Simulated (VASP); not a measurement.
**VASP 6.6.1 run: LuN**

INCAR

```
PREC = Accurate
ISIF = 2
NELM = 87
GGA = RP
ISMEAR = -5
ENCUT = 520
LASPH = .TRUE.
LCHARG = .FALSE.
LREAL = .FALSE.
EDIFF = 1E-7
NBANDS = 14
LWAVE = .FALSE.
IBRION = -1
NSW = 0
SIGMA = 0.05
```

KPOINTS

```
KPOINTS created by Atomic Simulation Environment
0
Gamma
10 10 10
0 0 0
```

POSCAR

```
Lu N
 1.0000000000000000
     0.0000000000000000    2.3689063951999998    2.3689063951999998
     2.4399735869999999    0.0000000000000000    2.3689063951999998
     2.4399735869999999    2.3689063951999998    0.0000000000000000
 Lu  N
   1   1
Cartesian
  0.0000000000000000  0.0000000000000000  0.0000000000000000
  2.4399735869999994  2.3689063951999993  2.3689063951999993
```

The recommended PBE PAW datasets give the neutral cell 14 valence electrons.

Command

```
mpirun -np 1 vasp_std
```

OSZICAR

```
N       E                     dE             d eps       ncg     rms          rms(c)
DAV:   1     0.465808175441E+02    0.46581E+02   -0.66110E+03  4104   0.118E+03
DAV:   2    -0.150798272529E+02   -0.61661E+02   -0.57127E+02  4850   0.434E+02
DAV:   3    -0.178817649181E+02   -0.28019E+01   -0.27841E+01  4128   0.772E+01
DAV:   4    -0.178975825285E+02   -0.15818E-01   -0.15807E-01  4018   0.345E+00
DAV:   5    -0.178977377528E+02   -0.15522E-03   -0.15521E-03  3908   0.263E-01    0.264E+01
DAV:   6    -0.157166974420E+02    0.21810E+01   -0.93351E+00  4568   0.309E+01    0.227E+01
DAV:   7    -0.156666521736E+02    0.50045E-01   -0.52551E-01  4308   0.770E+00    0.149E+01
DAV:   8    -0.156792894825E+02   -0.12637E-01   -0.58315E-02  4386   0.367E+00    0.311E+00
DAV:   9    -0.156772213207E+02    0.20682E-02   -0.63069E-03  4296   0.601E-01    0.487E-01
DAV:  10    -0.156774856422E+02   -0.26432E-03   -0.69370E-04  4410   0.305E-01    0.132E-01
DAV:  11    -0.156774749981E+02    0.10644E-04   -0.49038E-05  4552   0.771E-02    0.287E-02
DAV:  12    -0.156774771645E+02   -0.21664E-05   -0.83190E-06  4444   0.283E-02    0.308E-03
DAV:  13    -0.156774772041E+02   -0.39613E-07   -0.15610E-07  2782   0.404E-03
   1 F= -.15677477E+02 E0= -.15677477E+02  d E =0.000000E+00
```

Standard output (part)

```
POSCAR found type information on POSCAR LuN
 POSCAR found :  2 types and       2 ions
 LDA part: xc-table for (Slater+PW92), standard interpolation
 POSCAR, INCAR and KPOINTS ok, starting setup
 WAVECAR not read
 entering main loop
```

From OUTCAR

```
k-points           NKPTS =    102   k-points in BZ     NKDIM =    102   number of bands    NBANDS=     14

   NELECT =      14.0000    total number of electrons

   dimension x,y,z NGX =    28 NGY =   28 NGZ =   28
   dimension x,y,z NGXF=    56 NGYF=   56 NGZF=   56

  energy-cutoff  :      520.00
  volume of cell :       27.38
      direct lattice vectors                 reciprocal lattice vectors
     0.000000000  2.368906395  2.368906395    -0.204920251  0.211067859  0.211067859
     2.439973587  0.000000000  2.368906395     0.204920251 -0.211067859  0.211067859
     2.439973587  2.368906395  0.000000000     0.204920251  0.211067859 -0.211067859

 k-points in reciprocal lattice and weights: KPOINTS created by Atomic Simulation Env
   0.00000000  0.00000000  0.00000000       0.001
   0.10000000 -0.00000000 -0.00000000       0.008
   0.20000000 -0.00000000 -0.00000000       0.008
   0.30000000 -0.00000000 -0.00000000       0.008
   0.40000000  0.00000000  0.00000000       0.008
   0.50000000  0.00000000  0.00000000       0.004
   0.10000000  0.10000000  0.00000000       0.004
   0.20000000  0.10000000 -0.00000000       0.016
   ...

 E-fermi :   3.9341

 k-point     1 :       0.0000    0.0000    0.0000
  band No.  band energies     occupation
      1     -20.8850      2.00000
      2     -20.8384      2.00000
      3     -20.8384      2.00000
      4      -9.8224      2.00000
      5       3.7951      2.00000
      6       3.9118      2.00000
      7       3.9118      2.00000
      8       7.2832      0.00000
      9       7.3826      0.00000
     10       7.5674      0.00000
     11       7.5674      0.00000
     12       9.5726      0.00000
     13       9.8790      0.00000
     14      15.7063      0.00000

 k-point     2 :       0.1000   -0.0000   -0.0000
  band No.  band energies     occupation
      1     -20.9429      2.00000
      2     -20.8725      2.00000
      3     -20.8434      2.00000
      4      -9.6435      2.00000
      5       3.0967      2.00000
      6       3.4916      2.00000
      7       3.5601      2.00000
      8       7.4284      0.00000
      9       7.6989      0.00000
     10       7.8242      0.00000
     11       8.1550      0.00000
     12      10.1006      0.00000
     13      10.4252      0.00000
     14      16.4262      0.00000

 k-point     3 :       0.2000   -0.0000   -0.0000
  band No.  band energies     occupation
      1     -21.1484      2.00000
      2     -20.8994      2.00000
      3     -20.8566      2.00000
      4      -9.1677      2.00000
      5       1.6941      2.00000
      6       2.7728      2.00000
      7       2.8342      2.00000
      8       7.6382      0.00000
      9       8.4239      0.00000
     10       8.5166      0.00000
     11       9.5563      0.00000
     12      11.3752      0.00000
     13      11.7491      0.00000
     14      18.1376      0.00000

 k-point     4 :       0.3000   -0.0000   -0.0000
  band No.  band energies     occupation
      1     -21.3930      2.00000
      2     -20.9267      2.00000
      3     -20.8727      2.00000
      4      -8.5524      2.00000
      5       0.3608      2.00000
      6       2.1026      2.00000
      7       2.1464      2.00000
      8       8.1967      0.00000
      9       9.5084      0.00000
     10       9.5150      0.00000
     11      10.8385      0.00000
     12      12.8872      0.00000
     13      13.3513      0.00000
     14      18.8119      0.00000

 ...

  Total       -0.7011535      0.5533950      0.5533950      0.0000000      0.0000000      0.0000000
  in kB      -41.0216159     32.3768736     32.3768736      0.0000000      0.0000000      0.0000000
  external PRESSURE =       7.9107105 kB  Pullay stress =       0.0000000 kB

 POSITION                                       TOTAL-FORCE (eV/Angst)
 -----------------------------------------------------------------------------------
      0.00000      0.00000      0.00000         0.000000      0.000000      0.000000
      2.43997      2.36891      2.36891         0.000000      0.000000      0.000000
 -----------------------------------------------------------------------------------
    total drift:                                0.000000      0.000000      0.000000

  FREE ENERGIE OF THE ION-ELECTRON SYSTEM (eV)
  ---------------------------------------------------
  free  energy   TOTEN  =       -15.6774772041 eV

  energy  without entropy=      -15.6774772041  energy(sigma->0) =      -15.67747720
```

It converged. Results: gap between bands v and c on the k mesh 0.28 eV; least direct gap on the k mesh 0.88 eV; pressure 0.8 GPa. Band v is the last that the valence electrons fill when counted band by band, and c is the next.

On sound settings PBE gives a gap of 0.22 eV on its mesh and a pressure of -3.1 GPa for the intended cell.

The run took about 45 s on one core of a shared host (Intel Xeon Platinum 8488C) and held 0.19 GiB at most.
